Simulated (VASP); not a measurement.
Calculation: TPSS meta-GGA, VASP's PBE PAW potentials (set 64) (plane waves; VASP).

VASP ran on this input.

File KPOINTS:
```
Automatic mesh
0
Gamma
6 6 6
0 0 0
```

**POSCAR**
```
Li2S
1
    0.0000000000     2.8272200709     2.8272200709
    2.8272200709     0.0000000000     2.8272200709
    2.8272200709     2.8272200709     0.0000000000
Li S
2 1
Direct
  0.2500000000   0.2500000000   0.2500000000
  0.7500000000   0.7500000000   0.7500000000
  0.0000000000   0.0000000000   0.0000000000
```

### INCAR
```
SYSTEM=Li2S
PREC=Accurate; ENCUT=520; LREAL=.FALSE.
LASPH=.TRUE.
EDIFF=1E-6; NELM=100; ALGO=Normal
LMIXTAU=.TRUE.
ISMEAR=0; SIGMA=0.05
METAGGA=TPSS
IBRION=2; NSW=60; ISIF=3
EDIFFG=-0.02
LWAVE=.FALSE.; LCHARG=.FALSE.
```

POTCAR, in this order: Li_sv S (PBE.64 set). Program: vasp_std.

Output

OSZICAR:
```
       N       E                     dE             d eps       ncg     rms          rms(c)
DAV:   1     0.313077518745E+02    0.31308E+02   -0.56455E+03   320   0.117E+03
DAV:   2    -0.141216923029E+02   -0.45429E+02   -0.44233E+02   414   0.202E+02
DAV:   3    -0.214718624245E+02   -0.73502E+01   -0.73066E+01   604   0.643E+01
DAV:   4    -0.220206713601E+02   -0.54881E+00   -0.54746E+00   528   0.206E+01
DAV:   5    -0.220488068549E+02   -0.28135E-01   -0.28124E-01   560   0.385E+00    0.639E+00
DAV:   6    -0.177124176063E+02    0.43364E+01   -0.15192E+01   320   0.396E+01    0.208E+00
DAV:   7    -0.186930469820E+02   -0.98063E+00   -0.53096E+00   474   0.251E+01    0.277E+00
DAV:   8    -0.185464824805E+02    0.14656E+00   -0.99463E-01   470   0.759E+00    0.121E+00
DAV:   9    -0.199718422136E+02   -0.14254E+01   -0.22461E+00   590   0.962E+00    0.230E+00
DAV:  10    -0.190214060128E+02    0.95044E+00   -0.51892E+00   366   0.246E+01    0.173E+00
DAV:  11    -0.185236547305E+02    0.49775E+00   -0.14364E+00   472   0.143E+01    0.124E+00
DAV:  12    -0.193160477243E+02   -0.79239E+00   -0.19744E+00   464   0.121E+01    0.946E-01
DAV:  13    -0.188531967240E+02    0.46285E+00   -0.29382E+00   366   0.166E+01    0.956E-01
DAV:  14    -0.188129524571E+02    0.40244E-01   -0.23986E-01   352   0.685E+00    0.741E-01
DAV:  15    -0.187757695328E+02    0.37183E-01   -0.91479E-02   424   0.294E+00    0.356E-01
DAV:  16    -0.188177792146E+02   -0.42010E-01   -0.71603E-02   412   0.410E+00    0.418E-01
DAV:  17    -0.188212883699E+02   -0.35092E-02   -0.63378E-03   408   0.114E+00    0.293E-01
DAV:  18    -0.188238708760E+02   -0.25825E-02   -0.11696E-02   322   0.212E+00    0.220E-01
DAV:  19    -0.188221383312E+02    0.17325E-02   -0.16320E-03   328   0.794E-01    0.235E-01
DAV:  20    -0.188207056005E+02    0.14327E-02   -0.41195E-03   526   0.488E-01    0.273E-01
DAV:  21    -0.188196904527E+02    0.10151E-02   -0.28464E-04   380   0.213E-01    0.236E-01
DAV:  22    -0.188199944643E+02   -0.30401E-03   -0.23073E-03   456   0.339E-01    0.141E-01
DAV:  23    -0.188206110065E+02   -0.61654E-03   -0.91490E-05   364   0.123E-01    0.121E-01
DAV:  24    -0.188226835600E+02   -0.20726E-02   -0.12003E-03   324   0.583E-01    0.940E-02
DAV:  25    -0.188226653681E+02    0.18192E-04   -0.40256E-05   352   0.703E-02    0.812E-02
DAV:  26    -0.188233727323E+02   -0.70736E-03   -0.41663E-04   322   0.387E-01    0.489E-02
DAV:  27    -0.188234556062E+02   -0.82874E-04   -0.23041E-05   342   0.860E-02    0.373E-02
DAV:  28    -0.188235330109E+02   -0.77405E-04   -0.38496E-05   324   0.110E-01    0.181E-02
DAV:  29    -0.188235720012E+02   -0.38990E-04   -0.21092E-05   348   0.788E-02    0.148E-02
DAV:  30    -0.188235472623E+02    0.24739E-04   -0.13415E-05   348   0.523E-02    0.125E-02
DAV:  31    -0.188235751366E+02   -0.27874E-04   -0.12803E-05   324   0.668E-02    0.926E-03
DAV:  32    -0.188235804944E+02   -0.53578E-05   -0.86541E-07   338   0.168E-02    0.803E-03
DAV:  33    -0.188235828699E+02   -0.23755E-05   -0.32825E-07   174   0.110E-02    0.638E-03
DAV:  34    -0.188235875868E+02   -0.47168E-05   -0.11855E-06   324   0.217E-02    0.507E-03
DAV:  35    -0.188235908730E+02   -0.32862E-05   -0.11053E-06   324   0.214E-02    0.342E-03
DAV:  36    -0.188235922749E+02   -0.14019E-05   -0.45899E-07   174   0.140E-02    0.222E-03
DAV:  37    -0.188235932033E+02   -0.92835E-06   -0.64321E-07   296   0.158E-02
   1 F= -.18823593E+02 E0= -.18823593E+02  d E =-.188236E+02
       N       E                     dE             d eps       ncg     rms          rms(c)
DAV:   1    -0.188242019246E+02   -0.60965E-03   -0.72353E-03   322   0.653E-01    0.135E-01
DAV:   2    -0.188237222883E+02    0.47964E-03   -0.14496E-03   470   0.261E-01    0.672E-02
DAV:   3    -0.188238319262E+02   -0.10964E-03   -0.24988E-04   398   0.197E-01    0.358E-02
DAV:   4    -0.188236533905E+02    0.17854E-03   -0.66811E-04   320   0.319E-01    0.295E-02
DAV:   5    -0.188237632507E+02   -0.10986E-03   -0.85218E-04   336   0.385E-01    0.856E-03
DAV:   6    -0.188237533656E+02    0.98851E-05   -0.14800E-04   352   0.146E-01    0.152E-02
DAV:   7    -0.188237470552E+02    0.63105E-05   -0.50424E-06   330   0.294E-02    0.124E-02
DAV:   8    -0.188237462997E+02    0.75545E-06   -0.65753E-07   322   0.121E-02
   2 F= -.18823746E+02 E0= -.18823746E+02  d E =-.153096E-03
```

### OUTCAR
```
------------------------ aborting loop because EDIFF is reached ----------------------------------------
  FORCE on cell =-STRESS in cart. coord.  units (eV):
  Direction    XX          YY          ZZ          XY          YZ          ZX
  --------------------------------------------------------------------------------------
  Total        0.0232498      0.0232498      0.0232498     -0.0000000     -0.0000000      0.0000000
  in kB        0.8214670      0.8214670      0.8214670     -0.0000000     -0.0000000      0.0000000
  external PRESSURE =       0.8214670 kB  Pullay stress =       0.0000000 kB
  volume of cell :       45.35
      direct lattice vectors                 reciprocal lattice vectors
    -0.000000000  2.830328698  2.830328698    -0.176657927  0.176657927  0.176657927
     2.830328698  0.000000000  2.830328698     0.176657927 -0.176657927  0.176657927
     2.830328698  2.830328698  0.000000000     0.176657927  0.176657927 -0.176657927
 POSITION                                       TOTAL-FORCE (eV/Angst)
 -----------------------------------------------------------------------------------
      1.41516      1.41516      1.41516         0.000000      0.000000     -0.000000
      4.24549      4.24549      4.24549        -0.000000     -0.000000      0.000000
      2.83033      2.83033      5.66066        -0.000000      0.000000      0.000000
 -----------------------------------------------------------------------------------
    total drift:                                0.000000     -0.000000      0.000000
  FREE ENERGIE OF THE ION-ELECTRON SYSTEM (eV)
  ---------------------------------------------------
  free  energy   TOTEN  =       -18.8237462997 eV

  energy  without entropy=      -18.8237462997  energy(sigma->0) =      -18.82374630

 reached required accuracy - stopping structural energy minimisation
```
(Selected blocks of OUTCAR.)

**CONTCAR**
```
Li2S
   1.00000000000000
    -0.0000000000000000    2.8303286978726385    2.8303286978726385
     2.8303286978726385    0.0000000000000000    2.8303286978726385
     2.8303286978726385    2.8303286978726385    0.0000000000000000
  Li              S
     2     1
Direct
     0.2500000000000000    0.2500000000000000    0.2500000000000000
     0.7500000000000000    0.7500000000000000    0.7500000000000000
     1.0000000000000000    1.0000000000000000    0.0000000000000000
```

The compound is Li2S in the antifluorite structure. This run relaxes it. Symmetry was kept, so distortions that lower it aren't found. The start is the result of an earlier pass.
